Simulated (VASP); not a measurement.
All values below come from PBE GGA, VASP's PBE PAW potentials (set 64) (plane waves; VASP).

A VASP calculation is set up with these files.

File KPOINTS:
```
k-points along high-symmetry lines
15
Line-mode
Reciprocal
  0.000000   0.000000   0.000000 ! GAMMA
  0.000000   0.500000   0.000000 ! X

  0.000000   0.500000   0.000000 ! X
  0.500000   0.500000   0.000000 ! M

  0.500000   0.500000   0.000000 ! M
  0.000000   0.000000   0.000000 ! GAMMA

  0.000000   0.000000   0.000000 ! GAMMA
  0.500000   0.500000   0.500000 ! R

  0.500000   0.500000   0.500000 ! R
  0.000000   0.500000   0.000000 ! X

  0.500000   0.500000   0.500000 ! R
  0.500000   0.500000   0.000000 ! M
```

**INCAR**
```
ALGO=Normal
EDIFF=1E-6
ENCUT=500
GGA=PE
ICHARG=11
ISMEAR=0
LASPH=T
LCHARG=F
LMAXMIX=4
LREAL=F
LWAVE=F
NELM=100
PREC=Accurate
SIGMA=0.05
SYSTEM=BaLiF3
```

### POSCAR
```
BaLiF3
1
    4.0421674388    -0.0000000000     0.0000000000
   -0.0000000000     4.0421674388     0.0000000000
    0.0000000000    -0.0000000000     4.0421674388
Ba Li F
1 1 3
Direct
  0.0000000000   0.0000000000   0.0000000000
  0.5000000000   0.5000000000   0.5000000000
  0.0000000000   0.5000000000   0.5000000000
  0.5000000000   0.0000000000   0.5000000000
  0.5000000000   0.5000000000   0.0000000000
```

POTCAR, in this order: Ba_sv Li_sv F (PBE.64 set). Program: vasp_std. Read from the step before: CHGCAR.

Output of the run:

OSZICAR:
```
       N       E                     dE             d eps       ncg     rms          rms(c)
DAV:   1     0.236971313526E+03    0.23697E+03   -0.18347E+04  3788   0.158E+03
DAV:   2    -0.106669691404E+02   -0.24764E+03   -0.24027E+03  4930   0.354E+02
DAV:   3    -0.251610603078E+02   -0.14494E+02   -0.14453E+02  5730   0.824E+01
DAV:   4    -0.260240292846E+02   -0.86297E+00   -0.86252E+00  5814   0.128E+01
DAV:   5    -0.260381740429E+02   -0.14145E-01   -0.14144E-01  5013   0.139E+00
DAV:   6    -0.260383120563E+02   -0.13801E-03   -0.13801E-03  4806   0.149E-01
DAV:   7    -0.260383155816E+02   -0.35254E-05   -0.35253E-05  5133   0.193E-02
DAV:   8    -0.260383156362E+02   -0.54538E-07   -0.54526E-07  3459   0.278E-03
   1 F= -.26038316E+02 E0= -.26038316E+02  d E =-.536319E-25
```

### OUTCAR
```
 val. band max:       -0.7199588125   @ k =   0.0000   0.0000   0.0000

 cond. band min:       5.8712335340   @ k =   0.0000   0.0000   0.0000



 k-point     1 :       0.0000    0.0000    0.0000
  band No.  band energies     occupation
      1     -41.6033      2.00000
      2     -24.4224      2.00000
      3     -20.2770      2.00000
      4     -19.9046      2.00000
      5     -19.9046      2.00000
      6      -9.4126      2.00000
      7      -9.4126      2.00000
      8      -9.4126      2.00000
      9      -2.4991      2.00000
     10      -2.4991      2.00000
     11      -2.4991      2.00000
     12      -1.4524      2.00000
     13      -1.4524      2.00000
     14      -1.4524      2.00000
     15      -0.7200      2.00000
     16      -0.7200      2.00000
     17      -0.7200      2.00000
     18       5.8712      0.00000
     19       5.8712      0.00000
     20       7.1136      0.00000
     21       8.9590      0.00000

 k-point     2 :       0.0000    0.0357    0.0000
  band No.  band energies     occupation
      1     -41.6033      2.00000
      2     -24.4210      2.00000
      3     -20.2776      2.00000
      4     -19.9065      2.00000
      5     -19.9039      2.00000
      6      -9.4126      2.00000
      7      -9.4107      2.00000
      8      -9.4107      2.00000
      9      -2.5003      2.00000
     10      -2.5003      2.00000
     11      -2.4965      2.00000
     12      -1.4587      2.00000
     13      -1.4558      2.00000
     14      -1.4558      2.00000
     15      -0.7315      2.00000
     16      -0.7236      2.00000
     17      -0.7236      2.00000
     18       5.8874      0.00000
     19       5.8951      0.00000
     20       7.1396      0.00000
     21       8.9660      0.00000

 k-point     3 :       0.0000    0.0714    0.0000
  band No.  band energies     occupation
      1     -41.6032      2.00000
      2     -24.4167      2.00000
      3     -20.2796      2.00000
      4     -19.9131      2.00000
...
```

The density is held fixed in this step, so its total energy and stress have no physical meaning. Unless said otherwise, spin-orbit coupling is left out, though it shifts the bands of the heavy elements here.

The structure comes from a computed database's BaLiF3 entry (Pm-3m); how it stands against other phases isn't given here. It was relaxed first.
